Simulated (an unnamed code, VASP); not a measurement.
# Hf3N2 in two plane-wave programs

Aim: how closely do two programs agree when they are given the same cell, functional and k mesh? Of the first pair: The structure shown is the start of the unnamed-code relaxation below; VASP solves that cell, so the two are compared at the walk's first step.

Method: plane waves, with VASP 6.6.1 beside it; PBE, in the unnamed code.

## Step 1: The structure

The cell holds 5 atoms: 3 Hf and 2 N. Cell: a = 3.250 Å, b = 3.250 Å, c = 19.800 Å, α = 90.0°, β = 90.0°, γ = 120.0°. It derives from Hf3N2. Kind MXene sheet; termination bare; lattice typed, then relaxed in the plane. Vacuum lies along c.

Coordinates:

```
Hf N
1.0
     3.25000    0.00000    0.00000
    -1.62500    2.81458    0.00000
     0.00000    0.00000   19.80000
Hf N
3 2
Direct
  0.33333 0.66667 0.62121
  0.66667 0.33333 0.50000
  0.00000 0.00000 0.37879
  0.00000 0.00000 0.56061
  0.33333 0.66667 0.43939
```

## Step 2: unnamed code: relaxation, PBE

The unnamed code runs on its default PAW (the set named soft_2) files.

The two programs are compared at the cell with which this relaxation starts, whose forces are those of its first step.

input.yaml

```yaml
crystal:
  lattice:
    - [3.25, 0.0, 0.0]
    - [-1.625, 2.8145825623, 0.0]
    - [0.0, 0.0, 19.8]
  atoms:
    - { symbol: Hf, position: [0.333333333, 0.666666667, 0.621212121] }
    - { symbol: "N", position: [0.0, 0.0, 0.560606061] }
    - { symbol: Hf, position: [0.666666667, 0.333333333, 0.5] }
    - { symbol: "N", position: [0.333333333, 0.666666667, 0.439393939] }
    - { symbol: Hf, position: [0.0, 0.0, 0.378787879] }
kpoints:
  mp_grid: { grid: [12, 12, 1] }
scf:
  occupations: { method: fermi_dirac, width: 0.05 }
  n_extra_bands: 8
hamiltonian:
  xc: pbe
  pseudopotentials: { kind: paw }
output:
  forces: true
  write_potential: true
  volumetric_format: []
relax:
  f_tol: 0.03
  max_steps: 45
  cell: { fix: [c, alpha, beta] }
```

On the command line:

```sh
> dft run input.yaml --threads 8 --pin off --max-ram 12288MiB --backend cpu --events-out ev --progress --plain --runs-dir out
```

Numbers of over 12 decimals in the logs are rounded to 6 here.

What it wrote:

```text
scf.n_extra_bands = 8 over 44 filled bands (N_el = 88.0): the run solves 52 bands
Engine: dft, aarch64-unknown-linux-gnu
Pseudopotentials: kind: paw
Pseudopotential: Hf, paw, valence charge 26, recommended cutoff 420 eV (normal), Hf.paw
Pseudopotential: N, paw, valence charge 5, recommended cutoff 420 eV (normal), N.paw
Functional definition: PBE
  parameter kappa = 0.804
  parameter beta = 0.066725
  exchange = pbe_x(kappa = kappa, mu = beta*pi^2/3)
  correlation = pbe_c(beta = beta)
Crystal: 5 atoms, lattice volume = 181.118 Å³
Basis set: ecut = 420 eV, 3619 PW (Γ), exchange–correlation on 48×48×270 points (8 copies of the dense FFT grid, shifted against one another)
Bands: 52, of which v1, the nominal top of the filled ones, is band 44 counted from 1 (43 counted from 0)
Symmetry: 12 space group operations
Space group: P-3m1 (ITA 164), of the structure as read, at distance tolerance 5.7e-5 Å
k-points: 19 of 144
Non-local potential: Hf, projectors of the file, l = 0: 3, l = 1: 2, l = 2: 2, l = 3: 3
Non-local potential: N, projectors of the file, l = 0: 2, l = 1: 2, l = 2: 1
PAW form: soft (Blöchl's): semilocal exchange-correlation on the pseudo side does not see the compensation charge
PAW one-centre angular grid: Hf, 590 points (default); XC on 64 Gauss nodes
PAW one-centre angular grid: N, 110 points (default); XC on 64 Gauss nodes
Initial density: superposition of atomic densities (neutral atoms: chi_scale 0, normalization atom), corrected by the library's trained network
Initial wavefunctions: pseudopotential atomic-orbital guess
Functional: x = pbe(κ = 0.804, μ = 0.219515), c = pbe(β = 0.066725)
SCF iter   1: F=—  HF=-47936.075089 eV  |F-HF|=—  |Δ(HF+E_count)|=         —  Δρ=6.72e-3  dr2=1.50e-1  ethr=1.77e-3  ⟨swp⟩=7.1  Hψ=3915  notcnv=0  defer=8
preconditioner: auto → LDOS  [metal: Δε(μ)=0.007 eV  Ē_g=17.318 eV  σ=0.050 eV  W_gap=0.04  n_scr=44 (ndim 8)  ℏωp=25.0 eV  f_vac=0.565  D(μ)=6.93/eV (n_scr^D=70)  β→1.0]
SCF iter   2: F=—  HF=-47936.065912 eV  |F-HF|=—  |Δ(HF+E_count)|=   9.18e-3  Δρ=2.88e-3  dr2=1.56e-2  ethr=1.71e-4  ⟨swp⟩=2.7  Hψ=2095  notcnv=0  defer=19
SCF iter   3: F=—  HF=-47936.066316 eV  |F-HF|=—  |Δ(HF+E_count)|=   4.05e-4  Δρ=1.39e-3  dr2=5.46e-3  ethr=1.77e-5  ⟨swp⟩=2.9  Hψ=1935  notcnv=0  defer=19
SCF iter   4: F=—  HF=-47936.066607 eV  |F-HF|=—  |Δ(HF+E_count)|=   2.90e-4  Δρ=6.05e-4  dr2=6.24e-4  ethr=6.20e-6  ⟨swp⟩=2.0  Hψ=1847  notcnv=0  defer=19
SCF iter   5: F=—  HF=-47936.066635 eV  |F-HF|=—  |Δ(HF+E_count)|=   2.88e-5  Δρ=2.14e-4  dr2=8.29e-5  ethr=7.09e-7  ⟨swp⟩=3.6  Hψ=2503  notcnv=0  defer=19
SCF iter   6: F=—  HF=-47936.066657 eV  |F-HF|=—  |Δ(HF+E_count)|=   2.11e-5  Δρ=9.25e-5  dr2=1.43e-5  ethr=9.42e-8  ⟨swp⟩=2.0  Hψ=1799  notcnv=0  defer=19
SCF iter   7: F=—  HF=-47936.066685 eV  |F-HF|=—  |Δ(HF+E_count)|=   2.82e-5  Δρ=3.01e-5  dr2=1.70e-6  ethr=1.63e-8  ⟨swp⟩=2.6  Hψ=1783  notcnv=0  defer=19
SCF iter   8: F=—  HF=-47936.066689 eV  |F-HF|=—  |Δ(HF+E_count)|=   4.77e-6  Δρ=1.22e-5  dr2=3.11e-7  ethr=1.94e-9  ⟨swp⟩=3.2  Hψ=1959  notcnv=0  defer=19
SCF iter   9: F=-47936.066690 eV  HF=-47936.066690 eV  |F-HF|=1.12e-8  |Δ(HF+E_count)|=   5.88e-7  Δρ=3.40e-6  dr2=2.48e-8  ethr=1.14e-10  ⟨swp⟩=13.4  Hψ=10292  notcnv=0
SCF 1 converged in 9 iterations: F = -47936.066690 eV  dr2 = 2.48e-8
  greatest PAW one-centre occupation: 0.998 electrons in one spin orbital (limit 2), on the Hf atom at site 4 (counted from 0), in its partial waves of l = 0
relax step   1: F+E_penalty+E_count = -47936.06669004 eV  Δ(F+E_penalty+E_count) = +0.000e0 eV  max|allowed force component| = 9.813e-1 eV/Å  Δτ_max = 0.0000 Å  P = +2.434 GPa  Ω = 181.118 Å³  fix = [c, alpha, beta]  reactions: c +6.079 GPa  (9 SCF iters, dr2 threshold 1.00e-7 eV, accepted)
Crystal: 5 atoms, lattice volume = 176.755 Å³
Basis set: ecut = 420 eV, 3511 PW (Γ), exchange–correlation on 48×48×270 points (8 copies of the dense FFT grid, shifted against one another)
Initial density: handed on by an earlier stage of this run
Initial wavefunctions: those handed on with the density
iter 1 solved again at ethr=1.74e-3 eV; its pass at ethr=3.10e-3 eV (dr2=1.53e0 eV) is discarded
SCF iter   1: F=—  HF=-47936.565896 eV  |F-HF|=—  |Δ(HF+E_count)|=         —  Δρ=1.36e-2  dr2=1.51e0  ethr=1.74e-3  ⟨swp⟩=1.7  Hψ=4933  notcnv=0
preconditioner: auto → LDOS  [metal: Δε(μ)=0.030 eV  Ē_g=17.173 eV  σ=0.050 eV  W_gap=0.15  n_scr=44 (ndim 8)  ℏωp=25.3 eV  f_vac=0.542  D(μ)=8.24/eV (n_scr^D=84)  β→1.0]
SCF iter   2: F=—  HF=-47936.423215 eV  |F-HF|=—  |Δ(HF+E_count)|=   1.43e-1  Δρ=6.90e-3  dr2=9.19e-2  ethr=1.72e-3  ⟨swp⟩=4.1  Hψ=1567  notcnv=0  defer=5
SCF iter   3: F=—  HF=-47936.411696 eV  |F-HF|=—  |Δ(HF+E_count)|=   1.15e-2  Δρ=2.74e-3  dr2=4.31e-2  ethr=1.04e-4  ⟨swp⟩=3.5  Hψ=2375  notcnv=0  defer=25
[...]
iter 1 solved again at ethr=1.37e-7 eV; its pass at ethr=3.10e-3 eV (dr2=1.21e-4 eV) is discarded
SCF iter   1: F=—  HF=-47936.488657 eV  |F-HF|=—  |Δ(HF+E_count)|=         —  Δρ=4.45e-6  dr2=9.31e-9  ethr=1.37e-7  ⟨swp⟩=4.2  Hψ=7450  notcnv=0
eigensolver tolerance schedule: the retry pair's looser diagonalisation over-reported the residual by 12959.66 of it (diagonalisation noise at 1.34 of the residual, at the tolerance the schedule requests for it); recorded, not acted on — ethr = c·dr2/N_el stays at c = 1.0e-1
preconditioner: auto → LDOS  [metal: Δε(μ)=0.019 eV  Ē_g=17.264 eV  σ=0.050 eV  W_gap=0.09  n_scr=44 (ndim 8)  ℏωp=25.7 eV  f_vac=0.543  D(μ)=6.27/eV (n_scr^D=58)  β→1.0]
SCF iter   2: F=—  HF=-47936.488589 eV  |F-HF|=—  |Δ(HF+E_count)|=   6.86e-5  Δρ=3.35e-6  dr2=1.12e-8  ethr=1.06e-11  ⟨swp⟩=4.6  Hψ=3846  notcnv=0
SCF iter   3: F=—  HF=-47936.488589 eV  |F-HF|=—  |Δ(HF+E_count)|=   4.41e-9  Δρ=9.30e-7  dr2=9.48e-10  ethr=1.06e-11  ⟨swp⟩=2.0  Hψ=1585  notcnv=0
SCF iter   4: F=—  HF=-47936.488589 eV  |F-HF|=—  |Δ(HF+E_count)|=  8.73e-11  Δρ=3.90e-7  dr2=1.65e-10  ethr=1.08e-12  ⟨swp⟩=2.2  Hψ=1842  notcnv=0
SCF iter   5: F=-47936.488589 eV  HF=-47936.488589 eV  |F-HF|=4.37e-11  |Δ(HF+E_count)|=  1.46e-11  Δρ=1.02e-7  dr2=2.53e-11  ethr=1.00e-12  ⟨swp⟩=12.1  Hψ=7479  notcnv=0
SCF 9 converged in 5 iterations: F = -47936.488589 eV  dr2 = 2.53e-11
relax step   9: F+E_penalty+E_count = -47936.48858871 eV  Δ(F+E_penalty+E_count) = +1.685e-4 eV  max|allowed force component| = 1.085e-3 eV/Å  Δτ_max = 0.0000 Å  P = -0.002 GPa  Ω = 171.174 Å³  fix = [c, alpha, beta]  reactions: c +0.004 GPa  stress off target by 5.82e-3 GPa on what of the cell is left free  SCF on the basis re-selected at this cell (its energy is not comparable with the rows above)  (5 SCF iters)
basis re-selected at this cell: Δ(F+E_penalty+E_count) = +1.685e-4 eV, ΔP = -0.001 GPa vs the last step (what re-selecting the basis moved, of the pressure what is left beyond the Pulay correction that the steps carried, after the strain that the cell walked since its last selection, with what the two solves' SCF thresholds leave and, on support functions, any second-order correction that the steps lacked; it is no m [...]
WARN: The output density's exchange-correlation potential varies sharply where the density is thin. Do not read a vacuum level from v_tot or v_xc, or from such a field of the output density. On a cell that repeats whose density bears no net charge and no dipole along the vacuum's axis use v_es (v_loc + v_h of the components); under efield.dipole_correction with no amplitude use v_es + v_field, which holds any externa [...]
SCF converged after 5 iterations
Free energy (F): -47936.488589 eV
Harris-Foulkes:  -47936.488589 eV  (|F-HF|=4.37e-11)
Internal energy: -47936.438712 eV  (E = F + TS)
E sigma→0 (E₀):  -47936.463650 eV
Entropy (-TS):   -0.049877 eV (-9.975 meV/atom)
Fermi energy:    6.412155 eV
--- Per-component energies (eV) ---
  E_band       = -1019.186823
  E_kinetic    = 1532.708125
  E_local      = -119970.143399  (includes V_loc(G=0)·N_el)
  E_nonlocal   = -3641.663917
  E_hartree    = 58889.392715
  E_xc         = -1020.459584
  E_vxc        = -951.897717  (∫ρ·V_xc dr)
  E_paw        = -21036.193580  (= ΣΔE_a)
  E_vpaw       = 4233.025703  (= ΣTr[D̂ρ^β])
  E_aug_tail   = 0.000188  (compensation charges beyond the density's cutoff)
  E_ewald      = 37309.920739
  E_smearing   = -0.049877  (= −TS)
  E_closure    = -0.000000  (closes the sum)
  Σ components = -47936.488589   (vs F -47936.488589, Δ=0.00e0)
--- Forces (eV/Å), atoms counted from 1 ---
  atom   1  Hf     0.00000000     0.00000000     0.00108550
  atom   2  N     -0.00000000    -0.00000000    -0.00021749
  atom   3  Hf     0.00000000     0.00000000     0.00000000
  atom   4  N     -0.00000000     0.00000000     0.00021749
  atom   5  Hf    -0.00000000    -0.00000000    -0.00108550
  max |Σ_I F_I| component: 1.16e-17 eV/Å
--- Stress (GPa, compression-positive) ---
       -0.005824       0.000000      -0.000000
        0.000000      -0.005824      -0.000000
       -0.000000      -0.000000       0.004219
  P = ⅓ Tr σ = -0.0025 GPa (-0.025 kbar)
--- Band table (eV; the first three rows and the last of 19) ---
  k-point 0: bands = [... 40 lower, 2.8203, 4.1597, 5.2809, 6.2711, 6.9667, 7.0505, 7.0505, 8.3213, ... 4 higher]
  k-point 1: bands = [... 40 lower, 2.7461, 4.3827, 5.1539, 6.3110, 6.4741, 7.2369, 7.5101, 7.8240, ... 4 higher]
  k-point 2: bands = [... 40 lower, 2.5728, 4.6043, 4.9896, 5.7852, 6.8163, 7.1515, 7.7791, 7.9563, ... 4 higher]
  k-point 18: bands = [... 40 lower, 1.2891, 6.1577, 6.3114, 6.5382, 6.5382, 8.5493, 8.5493, 8.5944, ... 4 higher]
--- Relaxed structure (7 steps of the walk, 7 accepted, 2 SCFs on fresh bases) ---
  F+E_penalty+E_count = -47936.48858871 eV   max|allowed force component| = 1.085e-3 eV/Å   (the final SCF, on the basis selected at the relaxed cell)
  cell:  # Å, volume = 171.1740 Å³
    - [3.159519, 0.0, 0]
    - [-1.579760, 2.736224, 0]
    - [0, 0, 19.8]
  atoms:
    - { symbol: Hf, position: [0.333333, 0.666667, 0.634467] }
    - { symbol: N, position: [-4.2558549260927894e-17, -1.7023419709546562e-17, 0.565647] }
    - { symbol: Hf, position: [0.666667, 0.333333, 0.5] }
    - { symbol: N, position: [0.333333, 0.666667, 0.434353] }
    - { symbol: Hf, position: [-4.2558549260926384e-17, -1.7023419709540953e-17, 0.365533] }
```

The job ended after 27 s (8 threads of Arm Neoverse N1, shared host; peak memory 0.8 GiB).

## Step 3: VASP: single point, PBE, start cell, pair 1

The same cell, functional, mesh and smearing now go to VASP, with its own data sets.

Lines of VASP's logs that name or quote its potential files are left out.

INCAR

```
SYSTEM = Hf3N2
PREC = Accurate
ENCUT = 520
EDIFF = 1E-06
NELM = 120
ISMEAR = -1
SIGMA = 0.05
LREAL = .FALSE.
ALGO = Normal
GGA = PE
NBANDS = 26
LASPH = .TRUE.
LORBIT = 11
LWAVE = .FALSE.
LCHARG = .FALSE.
ISIF = 2
GGA_COMPAT = .FALSE.
KPAR = 2
```

POSCAR

```
Hf3N2
1.0
    3.2500000000      0.0000000000      0.0000000000
   -1.6250000000      2.8145830000      0.0000000000
    0.0000000000      0.0000000000     19.8000000000
Hf N
3 2
Direct
    0.3333330965      0.6666665482      0.6212121212
    0.6666664298      0.3333332149      0.5000000000
    0.9999997631      0.9999998816      0.3787878788
    0.9999997631      0.9999998816      0.5606060606
    0.3333330965      0.6666665482      0.4393939394
```

KPOINTS

```
Automatic mesh
0
Gamma
12 12 1
0 0 0
```

Potentials, in the order of the species: Hf_pv and N (PBE family, release 64).

On the command line:

```sh
> mpirun -np 2 vasp_std
```

What it wrote:

```text
[banner, memory and clock lines left out]
running    2 mpi-ranks, on    1 nodes
 distrk:  each k-point on    1 cores,    2 groups
 distr:  one band on    1 cores,    1 groups

 POSCAR found type information on POSCAR HfN
 POSCAR found :  2 types and       5 ions
 LDA part: xc-table for (Slater+PW92), standard interpolation
 POSCAR, INCAR and KPOINTS ok, starting setup
 FFT: planning ... GRIDC
 FFT: planning ... GRID_SOFT
 FFT: planning ... GRID
 WAVECAR not read
 entering main loop
       N       E                     dE             d eps       ncg     rms          rms(c)
DAV:   1     0.230597256584E+03    0.23060E+03   -0.21958E+04  1228   0.133E+03
DAV:   2    -0.363218330647E+02   -0.26692E+03   -0.26260E+03  1278   0.324E+02
DAV:   3    -0.583975757538E+02   -0.22076E+02   -0.21668E+02  1158   0.762E+01
DAV:   4    -0.593688904004E+02   -0.97131E+00   -0.95981E+00  1400   0.153E+01
DAV:   5    -0.593879564302E+02   -0.19066E-01   -0.19041E-01  1248   0.217E+00    0.823E+01
DAV:   6    -0.517662104579E+02    0.76217E+01   -0.69989E+01  1226   0.361E+01    0.672E+01
DAV:   7    -0.524122818702E+02   -0.64607E+00   -0.33165E+01  1270   0.221E+01    0.272E+01
DAV:   8    -0.508689121526E+02    0.15434E+01   -0.14839E+01  1292   0.139E+01    0.449E+00
DAV:   9    -0.507839825449E+02    0.84930E-01   -0.95565E-01  1280   0.522E+00    0.420E+00
DAV:  10    -0.507833008049E+02    0.68174E-03   -0.69768E-02  1324   0.152E+00    0.293E+00
DAV:  11    -0.507880372069E+02   -0.47364E-02   -0.10172E-01  1298   0.197E+00    0.350E+00
DAV:  12    -0.507800943501E+02    0.79429E-02   -0.56918E-02  1276   0.161E+00    0.931E-01
DAV:  13    -0.507802613962E+02   -0.16705E-03   -0.48686E-03  1264   0.423E-01    0.460E-01
DAV:  14    -0.507802152843E+02    0.46112E-04   -0.78743E-04  1266   0.138E-01    0.546E-02
DAV:  15    -0.507802196548E+02   -0.43705E-05   -0.69744E-05  1224   0.401E-02    0.497E-02
DAV:  16    -0.507802324665E+02   -0.12812E-04   -0.16480E-05  1134   0.158E-02    0.414E-02
DAV:  17    -0.507802303104E+02    0.21561E-05   -0.20572E-05  1054   0.215E-02    0.170E-02
DAV:  18    -0.507802447317E+02   -0.14421E-04   -0.57790E-06  1168   0.141E-02    0.210E-02
DAV:  19    -0.507802611956E+02   -0.16464E-04   -0.51306E-06   770   0.759E-03    0.566E-03
DAV:  20    -0.507802790186E+02   -0.17823E-04   -0.68388E-07   838   0.330E-03    0.599E-03
DAV:  21    -0.507803107422E+02   -0.31724E-04   -0.10277E-06   858   0.438E-03    0.180E-03
DAV:  22    -0.507803189610E+02   -0.82189E-05   -0.28166E-07   746   0.282E-03    0.384E-03
DAV:  23    -0.507803215279E+02   -0.25668E-05   -0.90555E-08   650   0.156E-03    0.229E-03
DAV:  24    -0.507803221228E+02   -0.59492E-06   -0.43445E-08   604   0.131E-03
   1 F= -.50780322E+02 E0= -.50750743E+02  d E =-.591591E-01
```

OUTCAR, selected parts (step 3):

```text
ion  position               nearest neighbor table
   1  0.333  0.667  0.621-   4 2.23   4 2.23   4 2.23   2 3.05   2 3.05   2 3.05
   2  0.667  0.333  0.500-   4 2.23   5 2.23   5 2.23   4 2.23   4 2.23   5 2.23   1 3.05   3 3.05
                             1 3.05   3 3.05   3 3.05   1 3.05
   3  1.000  1.000  0.379-   5 2.23   5 2.23   5 2.23   2 3.05   2 3.05   2 3.05
   4  1.000  1.000  0.561-   2 2.23   1 2.23   2 2.23   1 2.23   1 2.23   2 2.23
   5  0.333  0.667  0.439-   3 2.23   2 2.23   2 2.23   3 2.23   3 2.23   2 2.23

  LATTYP: Found a hexagonal cell.
 ALAT       =     3.2500000000
 C/A-ratio  =     6.0923076923

 Subroutine GETGRP returns: Found 12 space group operations
 (whereof  6 operations were pure point group operations)

The static configuration has the point symmetry C_3v.
 The point group associated with its full space group is D_3d.

 Found     19 irreducible k-points:

   k-points           NKPTS =     19   k-points in BZ     NKDIM =     19   number of bands    NBANDS=     26

   dimension x,y,z NGX =    24 NGY =   24 NGZ =  150
   dimension x,y,z NGXF=    48 NGYF=   48 NGZF=  300

   ENCUT  =  520.0 eV  38.22 Ry    6.18 a.u.   6.04  6.04 36.81*2*pi/ulx,y,z

   NELECT =      40.0000    total number of electrons

 k-points in reciprocal lattice and weights: Automatic mesh
   0.00000000  0.00000000  0.00000000       0.007
   0.08333333  0.00000000  0.00000000       0.042
   0.16666667  0.00000000  0.00000000       0.042
   0.25000000  0.00000000  0.00000000       0.042
   0.33333333  0.00000000  0.00000000       0.042
   0.41666667  0.00000000  0.00000000       0.042
   0.50000000  0.00000000  0.00000000       0.021
   0.08333333  0.08333333  0.00000000       0.042
   0.16666667  0.08333333  0.00000000       0.083
[...]
0.33333333  0.25000000  0.00000000       0.083
   0.33333333  0.33333333  0.00000000       0.014

 average (electrostatic) potential at core
       1 -42.9841       2 -42.6710       3 -42.9841       4 -70.0922       5 -70.0922

 E-fermi :  -0.0751

 k-point     1 :       0.0000    0.0000    0.0000
  band No.  band energies     occupation
    ...
     17      -4.5248      2.00000
     18      -1.8320      2.00000
     19      -1.0963      2.00000
     20      -0.1159      1.38698
     21      -0.1159      1.38696
     22       0.5087      0.00002
     23       0.8185      0.00000
     24       1.5599      0.00000
     25       1.8261      0.00000
     26       1.8261      0.00000

 k-point     2 :       0.0833    0.0000    0.0000
  band No.  band energies     occupation
    ...
     16      -4.8995      2.00000
     17      -4.5760      2.00000
     18      -1.6060      2.00000
     19      -1.1352      2.00000
     20      -0.5805      1.99992
     21       0.0443      0.16831
     22       0.5228      0.00001
     23       0.9354      0.00000
     24       1.1887      0.00000
     25       1.8001      0.00000
    ...

 k-point     3 :       0.1667    0.0000    0.0000
  band No.  band energies     occupation
    ...
     16      -4.8272      2.00000
     17      -4.6975      2.00000
     18      -1.4461      2.00000
     19      -1.2324      2.00000
     20      -1.1042      2.00000
     21       0.3591      0.00034
     22       0.5157      0.00001
     23       0.9123      0.00000
     24       1.3638      0.00000
     25       2.0155      0.00000
    ...

  Total       -0.1468303     -0.1468303      6.3179908     -0.0000000      0.0000000      0.0000000
  in kB       -1.2988637     -1.2988642     55.8890801     -0.0000000      0.0000000      0.0000000
  external PRESSURE =      17.7637841 kB  Pullay stress =       0.0000000 kB

  energy-cutoff  :      520.00
  volume of cell :      181.12
      direct lattice vectors                 reciprocal lattice vectors
     3.250000000  0.000000000  0.000000000     0.307692308  0.177646209  0.000000000
    -1.625000000  2.814583000  0.000000000     0.000000000  0.355292418  0.000000000
     0.000000000  0.000000000 19.800000000     0.000000000  0.000000000  0.050505051

 POSITION                                       TOTAL-FORCE (eV/Angst)
 -----------------------------------------------------------------------------------
     -0.00000      1.87639     12.30000         0.000000     -0.000000      0.848113
      1.62500      0.93819      9.90000         0.000000      0.000000      0.000000
      1.62500      2.81458      7.50000        -0.000000     -0.000000     -0.848113
      1.62500      2.81458     11.10000         0.000000     -0.000000      0.952125
     -0.00000      1.87639      8.70000         0.000000     -0.000000     -0.952125
 -----------------------------------------------------------------------------------
    total drift:                                0.001047      0.000604      0.000363

  FREE ENERGIE OF THE ION-ELECTRON SYSTEM (eV)
  ---------------------------------------------------
  free  energy   TOTEN  =       -50.7803221228 eV

  energy  without entropy=      -50.7211629754  energy(sigma->0) =      -50.75074255

 total charge
# of ion       s       p       d       tot
------------------------------------------
    1        0.328   6.466   1.597   8.391
    2        0.303   6.620   1.872   8.795
    3        0.328   6.466   1.597   8.391
    4        1.246   2.504   0.000   3.750
    5        1.246   2.504   0.000   3.750
--------------------------------------------------
tot          3.451  24.560   5.066  33.076

[... 3 further parts left out ...]
```

(Continued in part 2 of 2.)

[Lines on the potential files, build, host, timing and source positions are cut from VASP's logs without a mark.]

[Logs are printed without paths, hosts, clocks, repeated set-up lines and the standing remarks that a program may print on its own settings, such as how far it seeks lower states.]

[Hosts, paths, dates, database ids (printed as entryN), source tags and the programs' standing remarks are cut or masked in the printed files.]

[VASP runs that did not converge can be left out without a line of their own.]
